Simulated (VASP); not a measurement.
# SrPd2 (Immm) in VASP: single point with PBE

Aim: the single point of SrPd2 with PBE.

Everything below comes from runs of VASP 6.6.1. Logs are shortened: lines on timing, memory, paths and dates and some standing lists are left out, and cuts for length are marked.

## Step 1: The cell of the first run

The typed cell holds 3 atoms: a = 5.619 Å, b = 5.619 Å, c = 5.619 Å, α = 142.05°, β = 142.01°, γ = 54.79°.

## Step 2: Single point, PBE

Input file INCAR:

```
PREC = Accurate ; ENCUT = 520
EDIFF = 1E-6 ; ISMEAR = 0
SIGMA = 0.1 ; LREAL = F
LASPH = T ; NELM = 100
ALGO = Normal ; ISIF = 2
LWAVE = F ; LCHARG = F
GGA = PE ; NBANDS = 22
```

Input file KPOINTS:

```
regular mesh
0
Gamma
  18 18 18
```

Input file POSCAR:

```
SrPd2
1.0
   -1.8271867231      1.8290574021      4.9889886733
    1.8271867231     -1.8290574021      4.9889886733
    1.8271867231      1.8290574021     -4.9889886733
Sr Pd
1 2
Direct
    0.0000000000      0.0000000000      0.0000000000
    0.3031200888      0.3031200888      0.0000000000
    0.6968799112      0.6968799112      0.0000000000
```

Potentials or basis: VASP PAW PBE potentials, release 64 (Sr_sv, Pd).

On the command line:

```bash
$ cat potpaw_PBE.64/Sr_sv/POTCAR potpaw_PBE.64/Pd/POTCAR > POTCAR
$ mpirun -np 1 vasp_std > vasp.out
```

OUTCAR:

```text
PREC = Accurate
   ENCUT = 520
   EDIFF = 1E-6
   ISMEAR = 0
   LREAL = F
   LASPH = T
   NELM = 100
   ISIF = 2
   GGA = PE

 ion  position               nearest neighbor table
   1  0.000  0.000  0.000-   2 3.02   3 3.02   3 3.25   2 3.25   3 3.25   3 3.25   3 3.25   2 3.25
                             2 3.25   2 3.25
   2  0.303  0.303  0.000-   3 2.79   3 2.79   3 2.79   3 2.79   1 3.02   1 3.25   1 3.25   1 3.25
                             1 3.25
   3  0.697  0.697  0.000-   2 2.79   2 2.79   2 2.79   2 2.79   1 3.02   1 3.25   1 3.25   1 3.25
                             1 3.25

  LATTYP: Found a body centered orthorhombic cell.
 ALAT       =     3.6543734462
 B/A-ratio  =     1.0010238029
 C/A-ratio  =     2.7304208214

  Lattice vectors:

 A1 = (  -1.8271867231,   1.8290574021,   4.9889886733)
 A2 = (   1.8271867231,  -1.8290574021,   4.9889886733)
 A3 = (   1.8271867231,   1.8290574021,  -4.9889886733)

Analysis of symmetry for initial positions (statically):
=====================================================================
 Subroutine PRICEL returns:
 Original cell was already a primitive cell.

 Routine SETGRP: Setting up the symmetry group for a
 body centered orthorhombic supercell.

 Subroutine GETGRP returns: Found  8 space group operations
 (whereof  8 operations were pure point group operations)
 out of a pool of  8 trial point group operations.

The static configuration has the point symmetry D_2h.

Analysis of symmetry for dynamics (positions and initial velocities):
=====================================================================
 Subroutine PRICEL returns:
 Original cell was already a primitive cell.

 Routine SETGRP: Setting up the symmetry group for a
 body centered orthorhombic supercell.

 Subroutine GETGRP returns: Found  8 space group operations
 (whereof  8 operations were pure point group operations)
 out of a pool of  8 trial point group operations.

The dynamic configuration has the point symmetry D_2h.

 Subroutine INISYM returns: Found  8 space group operations
 (whereof  8 operations are pure point group operations),
 and found     1 'primitive' translations

----------------------------------------------------------------------------------------

                                     Primitive cell

  volume of cell :      66.6934

  direct lattice vectors                    reciprocal lattice vectors
    -1.827186723  1.829057402  4.988988673     0.000000000  0.273364849  0.100220713
[... 88 lines left out ...]
   EDIFF  = 0.1E-05   stopping-criterion for ELM
   LREAL  =      F    real-space projection
   EDIFFG = 0.1E-04   stopping-criterion for IOM
   NSW    =      0    number of steps for IOM
   IBRION =     -1    ionic relax: 0-MD 1-quasi-New 2-CG
   NFREE  =      0    steps in history (QN), initial steepest desc. (CG)
   ISIF   =      2    stress and relaxation
   ISYM   =      2    0-nonsym 1-usesym 2-fastsym
   POTIM  = 0.5000    time-step for ionic-motion
   TEBEG  =    0.0;   TEEND  =   0.0 temperature during run
   PSTRESS=    0.0 pullay stress
   NELECT =      30.0000    total number of electrons
   NUPDOWN=      -1.0000    fix difference up-down
   EMIN   =  10.00;   EMAX   =-10.00  energy-range for DOS
   EFERMI =   0.00;   METHOD = LEGACY
   ISMEAR =     0;   SIGMA  =   0.10  broadening in eV -4-tet -1-fermi 0-gaus
   EFERMI_NEDOS =   21; number of points for ismear=-14 and -15
   IALGO  =     38    algorithm
   IMIX   =      4    mixing-type and parameters
     AMIX     =   0.40;   BMIX     =  1.00
     AMIX_MAG =   1.60;   BMIX_MAG =  1.00
  volume/ion in A,a.u.               =      22.23       150.02
  Fermi-wavevector in a.u.,A,eV,Ry     =   1.254357  2.370390 21.407546  1.573410
  Thomas-Fermi vector in A             =   2.388165
   LORBIT       =      0    0 simple, 1 ext, 2 COOP (PROOUT), +10 PAW based schemes
   GGA     = PE    functional components
   LHFCALC =     F    Hartree Fock is set to
   AEXX    =    0.0000 exact exchange contribution
   IVDW    =     0    specifies the selected vdW correction
   LEPSILON=     F    determine dielectric tensor
   LRPA    =     F    only Hartree local field effects (RPA)
 non-spin polarized calculation
 Gauss-broadening in eV      SIGMA  =   0.10
  energy-cutoff  :      520.00
  volume of cell :       66.69
 maximum number of plane-waves:      1818
 NGX is ok and might be reduce to    42
   NGX = 21   NGY = 21   NGZ = 21

 number of electron      29.9999997 magnetization

 Free energy of the ion-electron system (eV)
  ---------------------------------------------------
  ext. energy  EPLUGINS =         0.00000000
  ---------------------------------------------------
  free energy    TOTEN  =       -13.04915006 eV

  energy without entropy =      -13.04344333  energy(sigma->0) =      -13.04629669

 E-fermi :   5.4837     XC(G=0): -10.6827

 val. band max:        5.4807829142   @ k =   0.2778   0.3333   0.1111
 cond. band min:       5.4862829850   @ k =   0.3333  -0.3333   0.1667
 fundamental gap:      0.0055000708
 Fermi energy:         5.4837212105

 k-point     1 :       0.0000    0.0000    0.0000
  band No.  band energies     occupation
      1     -29.5757      2.00000
      2     -11.6213      2.00000
      3     -11.4710      2.00000
      4     -11.4699      2.00000
      5       0.3045      2.00000
      6       1.9483      2.00000
[... 589 lines left out ...]
     21      11.2239      0.00000
     22      13.7667      0.00000

 [... further k-points ...]

------------------------ aborting loop because EDIFF is reached ----------------------------------------

  FORCE on cell =-STRESS in cart. coord.  units (eV):
  Direction    XX          YY          ZZ          XY          YZ          ZX
  --------------------------------------------------------------------------------------
  -------------------------------------------------------------------------------------
  Total        0.0525672      0.0498988      0.1216504     -0.0000000      0.0000000      0.0000000
  in kB        1.2628229      1.1987202      2.9224104     -0.0000000      0.0000000      0.0000000
  external PRESSURE =       1.7946512 kB  Pullay stress =       0.0000000 kB

 VOLUME and BASIS-vectors are now :
 -----------------------------------------------------------------------------
  energy-cutoff  :      520.00
  volume of cell :       66.69
      direct lattice vectors                 reciprocal lattice vectors
    -1.827186723  1.829057402  4.988988673     0.000000000  0.273364849  0.100220713
     1.827186723 -1.829057402  4.988988673     0.273644720  0.000000000  0.100220713
     1.827186723  1.829057402 -4.988988673     0.273644720  0.273364849  0.000000000

 POSITION                                       TOTAL-FORCE (eV/Angst)
 -----------------------------------------------------------------------------------
      0.00000      0.00000      0.00000         0.000000      0.000000      0.000000
      0.00000      0.00000      3.02453        -0.000000      0.000000     -0.011735
      0.00000      0.00000      6.95345         0.000000     -0.000000      0.011735
 -----------------------------------------------------------------------------------
    total drift:                                0.000000      0.000000     -0.000000

  FREE ENERGIE OF THE ION-ELECTRON SYSTEM (eV)
  ---------------------------------------------------
  free  energy   TOTEN  =       -13.0491500591 eV

  energy  without entropy=      -13.0434433265  energy(sigma->0) =      -13.04629669
```

It took 13 min on 1 thread of Intel Xeon 6975P-C (Granite Rapids), shared host; peak memory 1.2 GiB.

Results:

| Item | Value |
| --- | --- |
| Free energy | -13.0492 eV |
| Pressure | 0.2 GPa |
| Largest force | 0.012 eV/Å |
| Band gap on the k mesh | zero (bands 15 and 16 overlap by 0.58 eV) |

Forces on the atoms (eV/Å):
```
Sr   0.000  0.000  0.000
Pd   0.000  0.000 -0.012
Pd   0.000  0.000  0.012
```
